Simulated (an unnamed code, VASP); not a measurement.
IrSeS: VASP beside the unnamed code

```
Ir S Se
1.0
     3.33029    0.00000    0.00000
    -1.66515    2.88412    0.00000
     0.00000    0.00000   32.00000
Ir S Se
1 1 1
Cartesian
  0.0000 0.0000 16.2015
  0.0000 1.9227 17.4441
  0.0000 1.9227 14.3544
```

The cell was built by a generator and needn't be a form met in nature.

Alike in both runs: functional PBE; dispersion D3(BJ); k mesh 15 × 15 × 1; occupations gaussian, width 0.1 eV; no spin polarisation.

The unnamed code relaxed the structure, and its values are those at the end. VASP's run is a single point on that final structure, the one shown.

|  | VASP | unnamed code |
| --- | --- | --- |
| version | VASP 6.6.1 | unnamed code |
| potentials or method | VASP PAW PBE potentials, release 64 (Ir, S, Se) | scalar-relativistic, plane waves, PAW |
| plane-wave cutoff (eV) | 520 | 420 |
| valence electrons in the cell | 21 | 39 |

The unnamed code gave:

| Quantity | Value |
| --- | --- |
| gap on the k mesh at the Fermi level (eV) | none |
| rms of the force components (eV/Å) | 0.001 |
| work function, face that differs most (eV) | 4.77 |

Problem. Estimate VASP's values.

Solution. gap on the k mesh at the Fermi level (eV): none; rms of the force components (eV/Å): 0.019; work function, face that differs most (eV): 4.74.

A gap of «none» marks a metal or a gap that the smearing closes. The two sets of potentials don't hold the same shells in valence.

The runs have no spin-orbit coupling, so splittings on Ir are missing.
